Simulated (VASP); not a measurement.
# Ni5C2 in VASP: settings compared

One slab, Ni5C2, is run at these levels: vdW-DF, vdW-DF2; tasks: single point.

Everything below comes from runs of VASP 6.6.1. Logs are shortened: lines on timing, memory, paths and dates and some standing lists are left out, and cuts for length are marked.

### Step 1. Starting point

The cell holds a slab with vacuum, 7 atoms: a = 2.492 Å, b = 2.492 Å, c = 24.536 Å, α = 90.00°, β = 90.00°, γ = 120.00°.

The cell was built by a generator and needn't be a form met in nature.

### Step 2. Single point, vdW-DF, collinear spin, ferromagnetic start

Contents of INCAR:

```
SYSTEM = Ni5C2
PREC     = Accurate       ! precision mode
ENCUT    = 520            ! plane-wave cutoff, eV
EDIFF    = 1E-6           ! SCF threshold, eV
ISMEAR   = -1             ! smearing method
SIGMA    = 0.05           ! smearing width, eV
LREAL    = .FALSE.        ! projectors in reciprocal space
LASPH    = .TRUE.         ! aspherical terms in the spheres
NELM     = 100            ! most SCF steps
ALGO     = Normal         ! electronic algorithm
ISIF     = 2              ! what is computed and relaxed
LWAVE    = .FALSE.        ! write WAVECAR
LCHARG   = .FALSE.        ! write CHGCAR
ISPIN    = 2              ! spin polarisation
MAGMOM   = 1 1 1 1 1 0 0  ! initial moments
LORBIT   = 11             ! projections on sites
LMAXMIX  = 4              ! l up to which the mixer works
GGA      = RE             ! functional
LUSE_VDW = .TRUE.       
AGGAC    = 0.0
```

Contents of KPOINTS:

```
Automatic mesh
0
G
  12 12 1
  0 0 0
```

Contents of POSCAR:

```
Ni5C2
1.0
    2.4920000000      0.0000000000      0.0000000000
   -1.2460000000      2.1581353062      0.0000000000
    0.0000000000      0.0000000000     24.5360000000
Ni C
5 2
Direct
    0.0000000000      0.0000000000      0.2649168569
    0.3333333333      0.6666666667      0.3478154548
    0.6666666667      0.3333333333      0.4307140528
    0.0000000000      0.0000000000      0.5136126508
    0.3333333333      0.6666666667      0.5965112488
    0.3333333333      0.6666666667      0.7350831431
    0.6666666667      0.3333333333      0.7350831431
```

Potentials or basis: VASP PAW PBE potentials, release 64 (Ni, C).

Run with:

```sh
$ cat potpaw_PBE.64/Ni/POTCAR potpaw_PBE.64/C/POTCAR > POTCAR
$ mpirun -np 1 vasp_std > vasp.out
```

OUTCAR:

```text
SYSTEM = Ni5C2
   PREC = Accurate
   ENCUT = 520
   EDIFF = 1E-6
   ISMEAR = -1
   LREAL = .FALSE.
   LASPH = .TRUE.
   NELM = 100
   ISIF = 2
   ISPIN = 2
   LORBIT = 11
   GGA = RE

 ion  position               nearest neighbor table
   1  0.000  0.000  0.265-   2 2.49   2 2.49   2 2.49
   2  0.333  0.667  0.348-   1 2.49   1 2.49   1 2.49   3 2.49   3 2.49   3 2.49
   3  0.667  0.333  0.431-   2 2.49   4 2.49   2 2.49   4 2.49   4 2.49   2 2.49
   4  0.000  0.000  0.514-   3 2.49   5 2.49   5 2.49   3 2.49   3 2.49   5 2.49
   5  0.333  0.667  0.597-   4 2.49   4 2.49   4 2.49
   6  0.333  0.667  0.735-   7 1.44   7 1.44   7 1.44
   7  0.667  0.333  0.735-   6 1.44   6 1.44   6 1.44

  LATTYP: Found a hexagonal cell.
 ALAT       =     2.4920000000
 C/A-ratio  =     9.8459069021

  Lattice vectors:

 A1 = (   2.4920000000,   0.0000000000,   0.0000000000)
 A2 = (  -1.2460000000,   2.1581353062,   0.0000000000)
 A3 = (   0.0000000000,   0.0000000000,  24.5360000000)

Analysis of symmetry for initial positions (statically):
=====================================================================
 Subroutine PRICEL returns:
 Original cell was already a primitive cell.

 Routine SETGRP: Setting up the symmetry group for a
 hexagonal supercell.

 Subroutine GETGRP returns: Found  6 space group operations
 (whereof  6 operations were pure point group operations)
 out of a pool of 24 trial point group operations.

The static configuration has the point symmetry C_3v.

Analysis of symmetry for dynamics (positions and initial velocities):
=====================================================================
 Subroutine PRICEL returns:
 Original cell was already a primitive cell.

 Routine SETGRP: Setting up the symmetry group for a
 hexagonal supercell.

 Subroutine GETGRP returns: Found  6 space group operations
 (whereof  6 operations were pure point group operations)
 out of a pool of 24 trial point group operations.

The dynamic configuration has the point symmetry C_3v.

Analysis of structural, dynamic, and magnetic symmetry:
=====================================================================
 Subroutine PRICEL returns:
 Original cell was already a primitive cell.

 Routine SETGRP: Setting up the symmetry group for a
 hexagonal supercell.

 Subroutine GETGRP returns: Found  6 space group operations
 (whereof  6 operations were pure point group operations)
 out of a pool of 24 trial point group operations.

The overall configuration has the point symmetry C_3v.

 Subroutine INISYM returns: Found  6 space group operations
 (whereof  6 operations are pure point group operations),
 and found     1 'primitive' translations

----------------------------------------------------------------------------------------

                                     Primitive cell

  volume of cell :     131.9564

  direct lattice vectors                    reciprocal lattice vectors
     2.492000000  0.000000000  0.000000000     0.401284109  0.231681488  0.000000000
    -1.246000000  2.158135306  0.000000000     0.000000000  0.463362977  0.000000000
     0.000000000  0.000000000 24.536000000     0.000000000  0.000000000  0.040756440

  length of vectors
     2.492000000  2.492000000 24.536000000     0.463362977  0.463362977  0.040756440

  position of ions in fractional coordinates (direct lattice)
     0.000000000  0.000000000  0.264916857
     0.333333333  0.666666667  0.347815455
     0.666666667  0.333333333  0.430714053
     0.000000000  0.000000000  0.513612651
     0.333333333  0.666666667  0.596511249
     0.333333333  0.666666667  0.735083143
     0.666666667  0.333333333  0.735083143

  ion indices of the primitive-cell ions
   primitive index   ion index
                 1           1
                 2           2
                 3           3
                 4           4
                 5           5
                 6           6
                 7           7

----------------------------------------------------------------------------------------

 KPOINTS: Automatic mesh

Automatic generation of k-mesh.
 Grid dimensions read from file:
 generate k-points for:   12   12    1

 Generating k-lattice:

  Cartesian coordinates                     Fractional coordinates (reciprocal lattice)
     0.033440342  0.019306791  0.000000000     0.083333333  0.000000000  0.000000000
     0.000000000  0.038613581  0.000000000     0.000000000  0.083333333  0.000000000
     0.000000000  0.000000000  0.040756440     0.000000000  0.000000000  1.000000000

  Length of vectors
     0.038613581  0.038613581  0.040756440

  Shift w.r.t. Gamma in fractional coordinates (k-lattice)
     0.000000000  0.000000000  0.000000000

 Subroutine IBZKPT returns following result:
 ===========================================

 Found     19 irreducible k-points:

 Following reciprocal coordinates:
            Coordinates               Weight
  0.000000  0.000000  0.000000      1.000000
  0.083333  0.000000  0.000000      6.000000
  0.166667  0.000000  0.000000      6.000000
  0.250000  0.000000  0.000000      6.000000
  0.333333  0.000000  0.000000      6.000000
  0.416667  0.000000  0.000000      6.000000
[... 11 lines left out ...]
  0.333333  0.250000  0.000000     12.000000
  0.333333  0.333333  0.000000      2.000000
   k-points           NKPTS =     19   k-points in BZ     NKDIM =     19   number of bands    NBANDS=     37
   number of dos      NEDOS =    301   number of ions     NIONS =      7
   total plane-waves  NPLWV =  76800
   dimension x,y,z NGX =    20 NGY =   20 NGZ =  192
   dimension x,y,z NGXF=    40 NGYF=   40 NGZF=  384
   ions per type =               5   2
   NGX,Y,Z   is equivalent  to a cutoff of  13.34, 13.34, 13.01 a.u.
   NGXF,Y,Z  is equivalent  to a cutoff of  26.68, 26.68, 26.02 a.u.
 SYSTEM =  Ni5C2
   PREC   = accura    normal or accurate (medium, high low for compatibility)
   ISTART =      0    job   : 0-new  1-cont  2-samecut
   ICHARG =      2    charge: 1-file 2-atom 10-const
   ISPIN  =      2    spin polarized calculation?
   LNONCOLLINEAR =      F non collinear calculations
   LSORBIT =      F    spin-orbit coupling
   LASPH  =      T    aspherical Exc in radial PAW
   ENCUT  =  520.0 eV  38.22 Ry    6.18 a.u.   4.63  4.63 45.62*2*pi/ulx,y,z
   NELM   =    100;   NELMIN=  2; NELMDL= -5     # of ELM steps
   EDIFF  = 0.1E-05   stopping-criterion for ELM
   LREAL  =      F    real-space projection
   EDIFFG = 0.1E-04   stopping-criterion for IOM
   NSW    =      0    number of steps for IOM
   IBRION =     -1    ionic relax: 0-MD 1-quasi-New 2-CG
   NFREE  =      0    steps in history (QN), initial steepest desc. (CG)
   ISIF   =      2    stress and relaxation
   ISYM   =      2    0-nonsym 1-usesym 2-fastsym
   POTIM  = 0.5000    time-step for ionic-motion
   TEBEG  =    0.0;   TEEND  =   0.0 temperature during run
   PSTRESS=    0.0 pullay stress
   NELECT =      58.0000    total number of electrons
   NUPDOWN=      -1.0000    fix difference up-down
   EMIN   =  10.00;   EMAX   =-10.00  energy-range for DOS
   EFERMI =   0.00;   METHOD = LEGACY
   ISMEAR =    -1;   SIGMA  =   0.05  broadening in eV -4-tet -1-fermi 0-gaus
   EFERMI_NEDOS =   21; number of points for ismear=-14 and -15
   IALGO  =     38    algorithm
   IMIX   =      4    mixing-type and parameters
     AMIX     =   0.40;   BMIX     =  1.00
     AMIX_MAG =   1.60;   BMIX_MAG =  1.00
  volume/ion in A,a.u.               =      18.85       127.21
  Fermi-wavevector in a.u.,A,eV,Ry     =   1.244727  2.352192 21.080112  1.549345
  Thomas-Fermi vector in A             =   2.378981
   LORBIT       =     11    0 simple, 1 ext, 2 COOP (PROOUT), +10 PAW based schemes
   GGA     = RE    functional components
   LHFCALC =     F    Hartree Fock is set to
   AEXX    =    0.0000 exact exchange contribution
   IVDW_NL    =     1    kernel type
   BPARAM     = 6.3000
   IVDW    =     0    specifies the selected vdW correction
   LEPSILON=     F    determine dielectric tensor
   LRPA    =     F    only Hartree local field effects (RPA)
 spin polarized calculation
  energy-cutoff  :      520.00
  volume of cell :      131.96
 maximum number of plane-waves:      3607
 NGX is ok and might be reduce to    20
   NGX =  9   NGY =  9   NGZ = 91

 number of electron      58.0000002 magnetization       3.2854929

 Free energy of the ion-electron system (eV)
  ---------------------------------------------------
  ext. energy  EPLUGINS =         0.00000000
  ---------------------------------------------------
  free energy    TOTEN  =       -23.50312667 eV

  energy without entropy =      -23.42702952  energy(sigma->0) =      -23.46507810

 E-fermi :   2.3642     XC(G=0):  -7.7178

 val. band max:        2.3548509633   @ k =   0.5000   0.0000   0.0000
 cond. band min:       2.3732462992   @ k =   0.3333   0.3333   0.0000
 fundamental gap:      0.0183953359
 Fermi energy:         2.3641895545

 spin component 1

 k-point     1 :       0.0000    0.0000    0.0000
  band No.  band energies     occupation
      1     -16.8996      1.00000
      2      -6.1442      1.00000
      3      -5.2944      1.00000
      4      -5.0145      1.00000
      5      -3.8563      1.00000
      6      -2.7189      1.00000
[... 29 lines left out ...]
     36       5.5599      0.00000
     37       6.5141      0.00000
[... 688 lines left out ...]
      6      -1.1453      1.00000
[... 29 lines left out ...]
     36       8.3101      0.00000
     37       9.3971      0.00000
 Fermi energy:         2.3641895545

 spin component 2

 k-point     1 :       0.0000    0.0000    0.0000
  band No.  band energies     occupation
      1     -16.8981      1.00000
      2      -6.1949      1.00000
      3      -5.3280      1.00000
      4      -5.0284      1.00000
      5      -3.8625      1.00000
      6      -2.5666      1.00000
[... 29 lines left out ...]
     36       5.6403      0.00000
     37       6.5508      0.00000
[... 718 lines left out ...]
     36       8.5169      0.00000
     37       9.6288      0.00000

------------------------ aborting loop because EDIFF is reached ----------------------------------------

  FORCE on cell =-STRESS in cart. coord.  units (eV):
  Direction    XX          YY          ZZ          XY          YZ          ZX
  --------------------------------------------------------------------------------------
  -------------------------------------------------------------------------------------
  Total        0.3463502      0.3463502      1.6538429      0.0000000      0.0000000      0.0000000
  in kB        4.2052867      4.2052867     20.0804927      0.0000000      0.0000000      0.0000000
  external PRESSURE =       9.4970220 kB  Pullay stress =       0.0000000 kB

 VOLUME and BASIS-vectors are now :
 -----------------------------------------------------------------------------
  energy-cutoff  :      520.00
  volume of cell :      131.96
      direct lattice vectors                 reciprocal lattice vectors
     2.492000000  0.000000000  0.000000000     0.401284109  0.231681488  0.000000000
    -1.246000000  2.158135306  0.000000000     0.000000000  0.463362977  0.000000000
     0.000000000  0.000000000 24.536000000     0.000000000  0.000000000  0.040756440

 POSITION                                       TOTAL-FORCE (eV/Angst)
 -----------------------------------------------------------------------------------
      0.00000      0.00000      6.50000        -0.000000      0.000000     -0.132259
     -0.00000      1.43876      8.53400        -0.000000     -0.000000     -0.105539
      1.24600      0.71938     10.56800        -0.000000      0.000000      0.003604
      0.00000      0.00000     12.60200        -0.000000     -0.000000      0.099580
     -0.00000      1.43876     14.63600         0.000000     -0.000000      0.086202
     -0.00000      1.43876     18.03600        -0.000000     -0.000000      0.009864
      1.24600      0.71938     18.03600        -0.000000     -0.000000      0.038550
 -----------------------------------------------------------------------------------
    total drift:                                0.000001     -0.000001      0.000266

  FREE ENERGIE OF THE ION-ELECTRON SYSTEM (eV)
  ---------------------------------------------------
  free  energy   TOTEN  =       -23.5031266714 eV

  energy  without entropy=      -23.4270295190  energy(sigma->0) =      -23.46507810

Total vdW correction in eV:     10.7450345

 total charge

# of ion       s       p       d       tot
------------------------------------------
    1        0.486   0.366   8.334   9.186
    2        0.490   0.478   8.346   9.314
    3        0.497   0.482   8.342   9.321
    4        0.490   0.478   8.347   9.315
    5        0.488   0.368   8.341   9.197
    6        0.860   1.762   0.000   2.622
    7        0.860   1.761   0.000   2.621
--------------------------------------------------
tot          4.172   5.695  41.709  51.575

 magnetization (x)

# of ion       s       p       d       tot
------------------------------------------
    1       -0.004  -0.022   0.695   0.668
    2       -0.008  -0.026   0.714   0.680
    3       -0.006  -0.024   0.689   0.659
    4       -0.008  -0.025   0.714   0.680
    5       -0.004  -0.022   0.684   0.657
    6       -0.000  -0.003   0.000  -0.003
    7        0.000   0.004   0.000   0.004
--------------------------------------------------
tot         -0.030  -0.119   3.495   3.346
```

Wall time 14 min (1 thread of Intel Xeon Platinum 8259CL at 2.50GHz (Skylake/Cascade Lake), shared host); peak memory 0.79 GiB.

What came out:

```
Free energy                                           : -23.5031 eV
Largest force                                         : 0.132 eV/Å
Band gap on the k mesh                                : none (metal or under the smearing width)
Net moment                                            : 3.29 μB per cell
Site moments                                          : Ni +0.67, +0.68, +0.66; C -0.00, +0.00 μB
Valence electrons inside the program's atomic spheres : Ni 9.19, 9.31, 9.32, 9.20; C 2.62
```

Forces in eV/Å, atoms in the order of the input:
```
Ni   0.000  0.000 -0.132
Ni   0.000  0.000 -0.106
Ni   0.000  0.000  0.004
Ni   0.000  0.000  0.100
Ni   0.000  0.000  0.086
C    0.000  0.000  0.010
C    0.000  0.000  0.039
```

Caveat: the PAW data sets were made with another functional, which shifts forces and pressure a little.

(Part 1 of 2 ends here.)
